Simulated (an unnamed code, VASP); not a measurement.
# AlAs (honeycomb AlAs, 1 layer): VASP beside the unnamed code, part 2 of 2

Aim: how closely do two programs agree when they are given the same cell, functional and k mesh? Of the first pair: The structure shown is the start of the unnamed-code relaxation below; VASP solves that cell, so the two are compared at the walk's first step.

VASP 6.6.1 and the unnamed code.

So far: Set-up; the unnamed code: relaxation, PBE; VASP: single point, PBE, start cell, pair 1.

## (3) VASP: single point, PBE, start cell, pair 1 (continued)

Level of this step: PBE; plane waves and PAW (As, Al) (VASP).

Numbers of over 12 decimals in the logs are rounded to 6 here.

From OUTCAR (step 3):

```text
ion  position               nearest neighbor table
   1  0.667  0.333  0.484-   2 2.40   2 2.40   2 2.40
   2  0.333  0.667  0.516-   1 2.40   1 2.40   1 2.40

  LATTYP: Found a hexagonal cell.
 ALAT       =     4.0700000000
 C/A-ratio  =     3.8083538084

 Subroutine GETGRP returns: Found  6 space group operations
 (whereof  6 operations were pure point group operations)

The static configuration has the point symmetry C_3v.

 Found     19 irreducible k-points:

   k-points           NKPTS =     19   k-points in BZ     NKDIM =     19   number of bands    NBANDS=     10

   dimension x,y,z NGX =    28 NGY =   28 NGZ =  108
   dimension x,y,z NGXF=    56 NGYF=   56 NGZF=  216

   ENCUT  =  400.0 eV  29.40 Ry    5.42 a.u.   6.64  6.64 25.28*2*pi/ulx,y,z

   NELECT =       8.0000    total number of electrons

 k-points in reciprocal lattice and weights: Automatic mesh
   0.00000000  0.00000000  0.00000000       0.007
   0.08333333  0.00000000  0.00000000       0.042
   0.16666667  0.00000000  0.00000000       0.042
   0.25000000 -0.00000000  0.00000000       0.042
   0.33333333 -0.00000000  0.00000000       0.042
   0.41666667 -0.00000000  0.00000000       0.042
   0.50000000 -0.00000000  0.00000000       0.021
   0.08333333  0.08333333  0.00000000       0.042
   0.16666667  0.08333333  0.00000000       0.083
[...]
0.33333333  0.25000000  0.00000000       0.083
   0.33333333  0.33333333  0.00000000       0.014

 dipolmoment           0.000000      0.000000     -0.069259 electrons x Angstroem

 average (electrostatic) potential at core
       1 -56.6477       2 -83.5949

 E-fermi :  -2.4671

 k-point     1 :       0.0000    0.0000    0.0000
  band No.  band energies     occupation
      1     -14.1084      2.00000
      2      -5.4032      2.00000
      3      -3.8346      2.00000
      4      -3.8346      2.00000
      5      -1.6479      0.00000
      6       0.2660      0.00000
      7       1.4038      0.00000
      8       1.4038      0.00000
      9       1.8070      0.00000
    ...

 k-point     2 :       0.0833    0.0000    0.0000
  band No.  band energies     occupation
      1     -14.0541      2.00000
      2      -5.3898      2.00000
      3      -4.3604      2.00000
      4      -3.9333      2.00000
      5      -1.1969      0.00000
      6       0.3830      0.00000
      7       1.3056      0.00000
      8       1.6431      0.00000
      9       1.8868      0.00000
    ...

 k-point     3 :       0.1667    0.0000    0.0000
  band No.  band energies     occupation
      1     -13.8970      2.00000
      2      -5.7373      2.00000
      3      -4.8636      2.00000
      4      -4.1741      2.00000
      5      -0.6967      0.00000
      6       0.4428      0.00000
      7       1.5667      0.00000
      8       2.0558      0.00000
      9       2.2627      0.00000
    ...

  Total       -0.3285695     -0.3285694     -0.0555822      0.0000000      0.0000000      0.0000000
  in kB       -2.3674824     -2.3674818     -0.4004932      0.0000000      0.0000000      0.0000000
  external PRESSURE =      -1.7118191 kB  Pullay stress =       0.0000000 kB

  energy-cutoff  :      400.00
  volume of cell :      222.36
      direct lattice vectors                 reciprocal lattice vectors
     4.070000000  0.000000000  0.000000000     0.245700246  0.141855119  0.000000000
    -2.035000000  3.524723000  0.000000000     0.000000000  0.283710238  0.000000000
     0.000000000  0.000000000 15.500000000     0.000000000  0.000000000  0.064516129

 POSITION                                       TOTAL-FORCE (eV/Angst)
 -----------------------------------------------------------------------------------
      2.03500      1.17491      7.50000         0.000000      0.000000      0.103620
      0.00000      2.34982      8.00000        -0.000000      0.000000     -0.103620
 -----------------------------------------------------------------------------------
    total drift:                                0.000000     -0.000041      0.000018

  FREE ENERGIE OF THE ION-ELECTRON SYSTEM (eV)
  ---------------------------------------------------
  free  energy   TOTEN  =        -8.3759704306 eV

  energy  without entropy=       -8.3759704286  energy(sigma->0) =       -8.37597043

 vacuum level on the upper side and lower side of the slab         1.399         2.273

 total charge
# of ion       s       p       d       tot
------------------------------------------
    1        1.212   1.612   0.019   2.844
    2        0.431   0.337   0.000   0.769
--------------------------------------------------
tot          1.644   1.949   0.019   3.612

[... 3 further parts left out ...]
```

## (4) Comparison

Known differences besides the potentials themselves: the data sets hold 18 valence electrons in the unnamed code (on its default PAW (the set named soft_2) files) and 8 in VASP; the cutoff is 420 eV in the unnamed code and 400 eV in VASP. Total energies have different zeros and are not compared.

Forces (eV/Å; atoms numbered as in POSCAR):

```
atom       unnamed x, y, z          VASP x, y, z
 As1   0.000, 0.000, 0.110   0.000, 0.000, 0.104
 Al2  0.000, 0.000, -0.110  0.000, 0.000, -0.104
```

The forces differ by 3.5 meV/Å r.m.s., which is 5.8 % of the r.m.s. force of 0.060 eV/Å (both taken over all components). Where the cell holds vacuum, a pressure given here is an average over it and none of the material.

## (5) the unnamed code: relaxation, PBE

This run makes the geometry at which the two programs are then compared.

The structure compared here is the end of the unnamed-code relaxation.

This is the run of step 2 again, met here at its other cell.

## (6) VASP: single point, PBE, cell relaxed in part, pair 2

The same cell, functional, mesh and smearing now go to VASP, with its own data sets.

INCAR

```
SYSTEM = AlAs
PREC = Accurate
ENCUT = 500
EDIFF = 1E-06
NELM = 120
ISMEAR = -1
SIGMA = 0.05
LREAL = .FALSE.
ALGO = Normal
GGA = PE
NBANDS = 10
LORBIT = 11
LWAVE = .FALSE.
LCHARG = .FALSE.
ISIF = 2
LDIPOL = .TRUE.
IDIPOL = 3
DIPOL = 0.5 0.5 0.5
LVHAR = .TRUE.
LASPH = .TRUE.
GGA_COMPAT = .FALSE.
EFERMI = MIDGAP
NELMDL = -8
```

POSCAR

```
AlAs
1.0
    4.0571433767      0.0000000000      0.0000000000
   -2.0285716883      3.5135892310      0.0000000000
    0.0000000000      0.0000000000     15.5000000000
As Al
1 1
Direct
    0.6666666667      0.3333333333      0.4856398883
    0.3333333333      0.6666666667      0.5143601117
```

KPOINTS

```
Automatic mesh
0
Gamma
12 12 1
0 0 0
```

The projector-augmented-wave data sets are As and Al (PBE family, release 64).

On the command line:

```
mpirun -np 1 vasp_std
```

What it wrote:

```text
[... set-up lines as in an earlier step ...]
 entering main loop
       N       E                     dE             d eps       ncg     rms          rms(c)
DAV:   1     0.361774429739E+02    0.36177E+02   -0.22494E+03   380   0.493E+02
DAV:   2    -0.480056434424E+01   -0.40978E+02   -0.38359E+02   522   0.814E+01
DAV:   3    -0.876621112242E+01   -0.39656E+01   -0.39540E+01   486   0.306E+01
DAV:   4    -0.885777931089E+01   -0.91568E-01   -0.91551E-01   612   0.552E+00
[...]
DAV:  22    -0.837997210588E+01   -0.28508E-05   -0.15386E-07   482   0.138E-03    0.275E-04
DAV:  23    -0.837997354757E+01   -0.14417E-05   -0.91400E-08   438   0.996E-04    0.314E-04
DAV:  24    -0.837997406045E+01   -0.51288E-06   -0.41269E-08   444   0.606E-04
   1 F= -.83799741E+01 E0= -.83799741E+01  d E =-.190092E-08
```

Parts of OUTCAR (step 6):

```text
  Total        0.0650703      0.0650703     -0.0009294      0.0000000      0.0000000      0.0000000
  in kB        0.4718353      0.4718353     -0.0067396      0.0000000      0.0000000      0.0000000
  external PRESSURE =       0.3123104 kB  Pullay stress =       0.0000000 kB

 POSITION                                       TOTAL-FORCE (eV/Angst)
 -----------------------------------------------------------------------------------
      2.02857      1.17120      7.52742        -0.000000     -0.000000      0.002600
     -0.00000      2.34239      7.97258         0.000000      0.000000     -0.002600
 -----------------------------------------------------------------------------------
    total drift:                               -0.000000      0.000000     -0.000050

  FREE ENERGIE OF THE ION-ELECTRON SYSTEM (eV)
  ---------------------------------------------------
  free  energy   TOTEN  =        -8.3799740605 eV

  energy  without entropy=       -8.3799740586  energy(sigma->0) =       -8.37997406

[... 1 part as in an earlier step ...]

[... 2 further parts left out ...]
[key lines of the parts left out:]
E-fermi :  -2.4584
```

## (7) Comparison

What differs besides the data sets and the points named for the pairs above, as far as they apply: the data sets hold 18 valence electrons in the unnamed code (on its default PAW (the set named soft_2) files) and 8 in VASP; the cutoff is 420 eV in the unnamed code and 500 eV in VASP; the unnamed code's pressure holds a Pulay correction, VASP's none. Total energies have different zeros and are not compared.

The two programs side by side:

```
              quantity  unnamed  VASP  difference
        pressure (GPa)    0.00   0.03       -0.03
gap on the k mesh (eV)   1.707  1.704      +0.003
```

The largest component of a force difference here is 5 meV/Å. A gap on the mesh is an upper bound, since the band edges may lie between its points. Where the cell holds vacuum, a pressure given here is an average over it and none of the material.

## (8) Results

```json
{
  "r.m.s. force difference (single point, PBE, start cell, pair 1)": "3.5 meV/Å",
  "difference in gap on the k mesh (single point, PBE, cell relaxed in part, pair 2)": "0.0033 eV"
}
```

What this shows: The r.m.s. force difference is 3.5 meV/Å (single point, PBE, start cell, pair 1), within the 12 meV/Å picked in this series as the mark of a large difference. The data sets hold unlike numbers of valence electrons (18 in the unnamed code and 8 in VASP), so part of the differences may come from the potentials. How closely two codes agree says nothing of how well the functional describes the real material.

[Lines on the potential files, build, host, timing and source positions are cut from VASP's logs without a mark.]

[Logs are printed without paths, hosts, clocks, repeated set-up lines and the standing remarks that a program may print on its own settings, such as how far it seeks lower states.]

[Hosts, paths, dates, database ids (printed as entryN), source tags and the programs' standing remarks are cut or masked in the printed files.]

[VASP runs that did not converge can be left out without a line of their own.]
